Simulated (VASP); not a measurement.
Level of theory: PBE GGA, VASP's PBE PAW potentials (set 64) (plane waves; VASP).

The input files of a VASP run:

### POSCAR
```
PbS(110) slab
1.0
  4.2466540690   0.0000000000   0.0000000000
  0.0000000000   6.0056761798   0.0000000000
  0.0000000000   0.0000000000  27.9058121569
Pb S
6 6
Direct
  0.0000000000   0.0000000000   0.3112167687
  0.5000000000   0.5000000000   0.3785273987
  0.0000000000   0.0000000000   0.4660041340
  0.5000000000   0.5000000000   0.5339958660
  0.0000000000   0.0000000000   0.6214726013
  0.5000000000   0.5000000000   0.6887832313
  0.5000000000   0.0000000000   0.3765182618
  0.0000000000   0.5000000000   0.3143540081
  0.5000000000   0.0000000000   0.5314409535
  0.0000000000   0.5000000000   0.4685590465
  0.5000000000   0.0000000000   0.6856459919
  0.0000000000   0.5000000000   0.6234817382
```

### INCAR
```
SYSTEM = PbS(110) slab
PREC = Normal
ENCUT = 400
EDIFF = 1E-5
NELM = 100
ALGO = Normal
LREAL = .FALSE.
LASPH = .TRUE.
ISMEAR = 0
SIGMA = 0.05
GGA = PE
LMAXMIX = 4
LWAVE = .TRUE.
LCHARG = .FALSE.
NELMIN = 4
LDIPOL = .TRUE.
IDIPOL = 3
DIPOL = 0.5 0.5 0.5
IBRION = 2
ISIF = 2
NSW = 120
EDIFFG = -0.03
```

### KPOINTS
```
Automatic mesh
0
Gamma
5 4 1
0 0 0
```

POTCAR, in this order: Pb_d S (PBE.64 set). Program: vasp_std.

Task: What will the output report for the number of irreducible k-points (NKPTS), largest plane-wave count, number of space-group operations, FFT grid (NGX, NGY, NGZ)?

Result: 
```yaml
number of irreducible k-points (NKPTS): 9
largest_plane_wave_count: 12978
number_of_space_group_operations: 8
FFT grid (NGX, NGY, NGZ): 24 × 30 × 140
```

The cell is a thin slab with vacuum, built from PbS (rock salt): (110) face.
